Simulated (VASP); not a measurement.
Computed with LDA (Ceperley-Alder, Perdew-Zunger), VASP's LDA PAW potentials (set 64) (plane waves; VASP).

VASP input:

**INCAR**
```
# general
SYSTEM          =Ir
PREC            =Accurate
ENCUT           =400
LREAL           =F   # projection in real space or not
LASPH           =T   # aspherical one-centre terms

# electronic loop
EDIFF           =1E-7
NELM            =100   # most electronic steps
ALGO            =Normal   # blocked Davidson
LMAXMIX         =6   # l cut-off of mixed one-centre charges

# smearing
ISMEAR          =1
SIGMA           =0.1

# ions
IBRION          =6   # finite differences
NSW             =1   # most ionic steps
ISIF            =2   # forces and stress, cell fixed
POTIM           =0.015
NFREE           =2

# output
LWAVE           =F
LCHARG          =F
```

File KPOINTS:
```
K-points
0
Gamma
3 3 3
```

File POSCAR:
```
Ir
7.738290
  0.0000000000   1.0000000433   1.0000000433
  1.0000000433   0.0000000000   1.0000000433
  1.0000000433   1.0000000433   0.0000000000
Ir
64
Cart
  0.0000000000   0.0000000000   0.0000000000
  0.2500000108   0.2500000108   0.0000000000
  0.5000000217   0.5000000217   0.0000000000
  0.7500000325   0.7500000325   0.0000000000
  0.2500000108   0.0000000000   0.2500000108
  0.5000000217   0.2500000108   0.2500000108
  0.7500000325   0.5000000217   0.2500000108
  1.0000000433   0.7500000325   0.2500000108
  0.5000000217   0.0000000000   0.5000000217
  0.7500000325   0.2500000108   0.5000000217
  1.0000000433   0.5000000217   0.5000000217
  1.2500000541   0.7500000325   0.5000000217
  0.7500000325   0.0000000000   0.7500000325
  1.0000000433   0.2500000108   0.7500000325
  1.2500000541   0.5000000217   0.7500000325
  1.5000000650   0.7500000325   0.7500000325
  0.0000000000   0.2500000108   0.2500000108
  0.2500000108   0.5000000217   0.2500000108
  0.5000000217   0.7500000325   0.2500000108
  0.7500000325   1.0000000433   0.2500000108
  0.2500000108   0.2500000108   0.5000000217
  0.5000000217   0.5000000217   0.5000000217
  0.7500000325   0.7500000325   0.5000000217
  1.0000000433   1.0000000433   0.5000000217
  0.5000000217   0.2500000108   0.7500000325
  0.7500000325   0.5000000217   0.7500000325
  1.0000000433   0.7500000325   0.7500000325
  1.2500000541   1.0000000433   0.7500000325
  0.7500000325   0.2500000108   1.0000000433
  1.0000000433   0.5000000217   1.0000000433
  1.2500000541   0.7500000325   1.0000000433
  1.5000000650   1.0000000433   1.0000000433
  0.0000000000   0.5000000217   0.5000000217
  0.2500000108   0.7500000325   0.5000000217
  0.5000000217   1.0000000433   0.5000000217
  0.7500000325   1.2500000541   0.5000000217
  0.2500000108   0.5000000217   0.7500000325
  0.5000000217   0.7500000325   0.7500000325
  0.7500000325   1.0000000433   0.7500000325
  1.0000000433   1.2500000541   0.7500000325
  0.5000000217   0.5000000217   1.0000000433
  0.7500000325   0.7500000325   1.0000000433
  1.0000000433   1.0000000433   1.0000000433
  1.2500000541   1.2500000541   1.0000000433
  0.7500000325   0.5000000217   1.2500000541
  1.0000000433   0.7500000325   1.2500000541
  1.2500000541   1.0000000433   1.2500000541
  1.5000000650   1.2500000541   1.2500000541
  0.0000000000   0.7500000325   0.7500000325
  0.2500000108   1.0000000433   0.7500000325
  0.5000000217   1.2500000541   0.7500000325
  0.7500000325   1.5000000650   0.7500000325
  0.2500000108   0.7500000325   1.0000000433
  0.5000000217   1.0000000433   1.0000000433
  0.7500000325   1.2500000541   1.0000000433
  1.0000000433   1.5000000650   1.0000000433
  0.5000000217   0.7500000325   1.2500000541
  0.7500000325   1.0000000433   1.2500000541
  1.0000000433   1.2500000541   1.2500000541
  1.2500000541   1.5000000650   1.2500000541
  0.7500000325   0.7500000325   1.5000000650
  1.0000000433   1.0000000433   1.5000000650
  1.2500000541   1.2500000541   1.5000000650
  1.5000000650   1.5000000650   1.5000000650
```

POTCAR, in this order: Ir (LDA.64 set). Program: vasp_std.

Output

### OSZICAR
```
       N       E                     dE             d eps       ncg     rms          rms(c)
DAV:   1     0.597048776967E+04    0.59705E+04   -0.21048E+05  2760   0.137E+03
DAV:   2    -0.186653904671E+03   -0.61571E+04   -0.59825E+04  2760   0.498E+02
DAV:   3    -0.657443971058E+03   -0.47079E+03   -0.41544E+03  3494   0.129E+02
DAV:   4    -0.699456872476E+03   -0.42013E+02   -0.39834E+02  4048   0.361E+01
DAV:   5    -0.701032671041E+03   -0.15758E+01   -0.15275E+01  3784   0.596E+00    0.117E+02
DAV:   6    -0.666418479045E+03    0.34614E+02   -0.74895E+01  3456   0.225E+01    0.453E+01
DAV:   7    -0.660766340082E+03    0.56521E+01   -0.22102E+01  3983   0.111E+01    0.115E+01
DAV:   8    -0.660361047137E+03    0.40529E+00   -0.40270E-01  3792   0.144E+00    0.189E+00
DAV:   9    -0.660325296329E+03    0.35751E-01   -0.95249E-02  3127   0.939E-01    0.227E-01
DAV:  10    -0.660325353564E+03   -0.57235E-04   -0.36225E-03  4007   0.145E-01    0.170E-01
DAV:  11    -0.660325283142E+03    0.70422E-04   -0.21815E-04  3926   0.248E-02    0.788E-03
DAV:  12    -0.660325283564E+03   -0.42149E-06   -0.63990E-06  3710   0.370E-03    0.277E-03
DAV:  13    -0.660325283565E+03   -0.15643E-08   -0.52718E-07  2712   0.150E-03
   1 F= -.66032528E+03 E0= -.66034252E+03  d E =0.517241E-01
 Found     1 degrees of freedom:
       N       E                     dE             d eps       ncg     rms          rms(c)
DAV:   1    -0.660322559702E+03    0.27239E-02   -0.94117E-01  4172   0.135E+00    0.120E-01
DAV:   2    -0.660323814411E+03   -0.12547E-02   -0.12922E-02  5567   0.271E-01    0.151E-01
DAV:   3    -0.660323744866E+03    0.69544E-04   -0.58136E-04  6392   0.828E-02    0.994E-02
DAV:   4    -0.660323703809E+03    0.41057E-04   -0.77723E-05  6432   0.326E-02    0.956E-02
DAV:   5    -0.660323670083E+03    0.33726E-04   -0.21185E-04  6368   0.455E-02    0.720E-02
DAV:   6    -0.660323621377E+03    0.48706E-04   -0.14367E-04  6776   0.491E-02    0.244E-02
DAV:   7    -0.660323617827E+03    0.35496E-05   -0.35062E-05  6680   0.241E-02    0.130E-02
DAV:   8    -0.660323616476E+03    0.13512E-05   -0.56358E-06  6471   0.997E-03    0.643E-03
DAV:   9    -0.660323616256E+03    0.21960E-06   -0.12514E-06  6183   0.479E-03    0.427E-03
DAV:  10    -0.660323616194E+03    0.61969E-07   -0.66177E-07  5208   0.277E-03
   2 F= -.66032362E+03 E0= -.66034085E+03  d E =0.516892E-01
       N       E                     dE             d eps       ncg     rms          rms(c)
DAV:   1    -0.660319641784E+03    0.39745E-02   -0.33490E+00  4140   0.239E+00    0.267E-01
DAV:   2    -0.660324503908E+03   -0.48621E-02   -0.50457E-02  5846   0.550E-01    0.317E-01
DAV:   3    -0.660324105886E+03    0.39802E-03   -0.22888E-03  6416   0.188E-01    0.192E-01
DAV:   4    -0.660323912525E+03    0.19336E-03   -0.45268E-04  6544   0.809E-02    0.180E-01
DAV:   5    -0.660323823563E+03    0.88963E-04   -0.75843E-04  6496   0.937E-02    0.143E-01
DAV:   6    -0.660323645954E+03    0.17761E-03   -0.56525E-04  6728   0.956E-02    0.542E-02
DAV:   7    -0.660323621276E+03    0.24679E-04   -0.14368E-04  6688   0.502E-02    0.237E-02
DAV:   8    -0.660323618404E+03    0.28720E-05   -0.26159E-05  6511   0.202E-02    0.143E-02
DAV:   9    -0.660323616386E+03    0.20179E-05   -0.67433E-06  6776   0.114E-02    0.681E-03
DAV:  10    -0.660323616407E+03   -0.20955E-07   -0.23962E-06  6352   0.564E-03    0.473E-03
DAV:  11    -0.660323616185E+03    0.22135E-06   -0.75668E-07  5464   0.402E-03    0.217E-03
DAV:  12    -0.660323616149E+03    0.35878E-07   -0.10842E-07  2322   0.164E-03
   3 F= -.66032362E+03 E0= -.66034085E+03  d E =0.516892E-01
```

File OUTCAR:
```
------------------------ aborting loop because EDIFF is reached ----------------------------------------
  FORCE on cell =-STRESS in cart. coord.  units (eV):
  Direction    XX          YY          ZZ          XY          YZ          ZX
  --------------------------------------------------------------------------------------
  Total      -84.9159503    -84.9218288    -84.9218288      0.0000000      0.0000000      0.0000000
  in kB     -146.8029560   -146.8131189   -146.8131189      0.0000000      0.0000000      0.0000000
  external PRESSURE =    -146.8097312 kB  Pullay stress =       0.0000000 kB
  volume of cell :      926.76
      direct lattice vectors                 reciprocal lattice vectors
     0.000000000  7.738290335  7.738290335    -0.064613756  0.064613756  0.064613756
     7.738290335  0.000000000  7.738290335     0.064613756 -0.064613756  0.064613756
     7.738290335  7.738290335  0.000000000     0.064613756  0.064613756 -0.064613756
 POSITION                                       TOTAL-FORCE (eV/Angst)
 -----------------------------------------------------------------------------------
     -0.01500      0.00000      0.00000         0.222350     -0.000000      0.000000
      1.93457      1.93457      0.00000        -0.020382     -0.019855      0.000000
      3.86915      3.86915      0.00000        -0.004935     -0.004745      0.000000
      5.80372      5.80372      0.00000        -0.021821     -0.021535      0.000000
      1.93457      0.00000      1.93457        -0.020382     -0.000000     -0.019855
      3.86915      1.93457      1.93457        -0.002075     -0.001513     -0.001513
      5.80372      3.86915      1.93457        -0.001023     -0.001553      0.000683
      7.73829      5.80372      1.93457         0.001489      0.000241     -0.000241
      3.86915      0.00000      3.86915        -0.004935     -0.000000     -0.004745
      5.80372      1.93457      3.86915        -0.001023      0.000683     -0.001553
      7.73829      3.86915      3.86915        -0.000092     -0.000000      0.000000
      9.67286      5.80372      3.86915        -0.000934      0.000676     -0.001596
      5.80372      0.00000      5.80372        -0.021821     -0.000000     -0.021535
      7.73829      1.93457      5.80372         0.001489     -0.000241      0.000241
      9.67286      3.86915      5.80372        -0.000934     -0.001596      0.000676
     11.60744      5.80372      5.80372        -0.002049     -0.001632     -0.001632
      0.00000      1.93457      1.93457         0.001489     -0.000241     -0.000241
      1.93457      3.86915      1.93457        -0.000934     -0.001596     -0.000676
      3.86915      5.80372      1.93457        -0.002049     -0.001632      0.001632
      5.80372      7.73829      1.93457        -0.021821     -0.000000      0.021535
      1.93457      1.93457      3.86915        -0.000934     -0.000676     -0.001596
      3.86915      3.86915      3.86915        -0.001870     -0.000000      0.000000
      5.80372      5.80372      3.86915        -0.001023     -0.000683      0.001553
      7.73829      7.73829      3.86915         0.004185     -0.000000     -0.000027
      3.86915      1.93457      5.80372        -0.002049      0.001632     -0.001632
      5.80372      3.86915      5.80372        -0.001023      0.001553     -0.000683
      7.73829      5.80372      5.80372         0.000444     -0.000045     -0.000045
      9.67286      7.73829      5.80372         0.000171     -0.000000     -0.001243
      5.80372      1.93457      7.73829        -0.021821      0.021535      0.000000
      7.73829      3.86915      7.73829         0.004185     -0.000027      0.000000
      9.67286      5.80372      7.73829         0.000171     -0.001243      0.000000
     11.60744      7.73829      7.73829        -0.011264     -0.000000      0.000000
      0.00000      3.86915      3.86915        -0.000092     -0.000000      0.000000
      1.93457      5.80372      3.86915        -0.000934      0.000676      0.001596
      3.86915      7.73829      3.86915        -0.004935     -0.000000      0.004745
      5.80372      9.67286      3.86915        -0.001023      0.000683      0.001553
      1.93457      3.86915      5.80372        -0.000934      0.001596      0.000676
      3.86915      5.80372      5.80372        -0.002075      0.001513      0.001513
      5.80372      7.73829      5.80372         0.000133     -0.000000      0.001173
      7.73829      9.67286      5.80372         0.000444      0.000045     -0.000045
      3.86915      3.86915      7.73829        -0.004935      0.004745      0.000000
      5.80372      5.80372      7.73829         0.000133      0.001173      0.000000
      7.73829      7.73829      7.73829        -0.001041     -0.000000      0.000000
      9.67286      9.67286      7.73829         0.000171      0.001243      0.000000
      5.80372      3.86915      9.67286        -0.001023      0.001553      0.000683
      7.73829      5.80372      9.67286         0.000444     -0.000045      0.000045
      9.67286      7.73829      9.67286         0.000171     -0.000000      0.001243
     11.60744      9.67286      9.67286        -0.002049      0.001632      0.001632
      0.00000      5.80372      5.80372         0.001489      0.000241      0.000241
      1.93457      7.73829      5.80372        -0.020382     -0.000000      0.019855
      3.86915      9.67286      5.80372        -0.002075     -0.001513      0.001513
      5.80372     11.60744      5.80372        -0.001023     -0.001553     -0.000683
      1.93457      5.80372      7.73829        -0.020382      0.019855      0.000000
      3.86915      7.73829      7.73829        -0.011103     -0.000000      0.000000
      5.80372      9.67286      7.73829         0.000133     -0.001173      0.000000
      7.73829     11.60744      7.73829         0.004185      0.000027      0.000000
      3.86915      5.80372      9.67286        -0.002075      0.001513     -0.001513
      5.80372      7.73829      9.67286         0.000133     -0.000000     -0.001173
      7.73829      9.67286      9.67286         0.000444      0.000045      0.000045
      9.67286     11.60744      9.67286        -0.000934      0.001596     -0.000676
      5.80372      5.80372     11.60744        -0.001023     -0.000683     -0.001553
      7.73829      7.73829     11.60744         0.004185     -0.000000      0.000027
      9.67286      9.67286     11.60744        -0.000934     -0.000676      0.001596
     11.60744     11.60744     11.60744        -0.001870     -0.000000     -0.000000
 -----------------------------------------------------------------------------------
    total drift:                               -0.000006     -0.000000     -0.000000
  FREE ENERGIE OF THE ION-ELECTRON SYSTEM (eV)
  ---------------------------------------------------
  free  energy   TOTEN  =      -660.3236161494 eV

  energy  without entropy=     -660.3753053113  energy(sigma->0) =     -660.34084587
```
(Selected blocks of OUTCAR.)

The cell is a supercell, built from Ir (fcc) and held stretched beyond its LDA equilibrium volume, hence the negative pressure.
